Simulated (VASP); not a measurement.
VASP runs on Li₃Au (space group Fm-3m) share one base input (PBEsol GGA, plane waves, VASP's PBE PAW potentials (set 64)) and change the settings named in each case.

File KPOINTS:
```
Automatic mesh
0
Gamma
12 12 12
0 0 0
```

**POSCAR**
```
Li3Au
1
    0.0000000000     3.1067250000     3.1067250000
    3.1067250000     0.0000000000     3.1067250000
    3.1067250000     3.1067250000     0.0000000000
Li Au
3 1
Direct
  0.2500000000   0.2500000000   0.2500000000
  0.7500000000   0.7500000000   0.7500000000
  0.5000000000   0.5000000000   0.5000000000
  0.0000000000   0.0000000000   0.0000000000
```

INCAR:
```
LCHARG  =  .FALSE.
EDIFF  =  1E-6
GGA  =  PS
LMAXMIX  =  6
PREC  =  Accurate
LREAL  =  .FALSE.   # projection in real space or not
LASPH  =  .TRUE.   # aspherical one-centre terms
LWAVE  =  .FALSE.
ALGO  =  Normal
ISMEAR  =  -1
SYSTEM  =  Li3Au
NELM  =  100   # most electronic steps
ISIF  =  2
SIGMA  =  0.05   # width (eV)
ENCUT  =  400
```

POTCAR, in this order: Li_sv Au (PBE.64 set). Program: vasp_std.

```
change                                                                                                                                      E (eV/atom)  P (GPa)  −TS (eV)
------------------------------------------------------------------------------------------------------------------------------------------  -----------  -------  --------
base run                                                                                                                                        -2.8292    -3.47   -0.0107
GGA removed, POTCAR Li_sv Au (LDA.64 set)                                                                                                       -3.0494    -5.67   -0.0108
GGA_COMPAT = .FALSE., LNONCOLLINEAR = .TRUE., LSORBIT = .TRUE., MAGMOM = 0.0 0.0 0.0 0.0 0.0 0.0 0.0 0.0 0.0 0.0 0.0 0.0, program vasp_ncl      -2.9057    -3.81   -0.0092
KPOINTS 1×1×1 Γ-centred mesh                                                                                                                    -1.3473     0.80   -0.1910
```
 Energies of different potentials or functionals have different zeros.

The structure comes from a computed database's Li3Au entry; how it stands against other phases isn't given here. The cell was not relaxed at this level. The 400 eV cutoff is low for the hard Li_sv potential, so the pressures can carry a sizeable negative Pulay stress and should not be read as converged values.
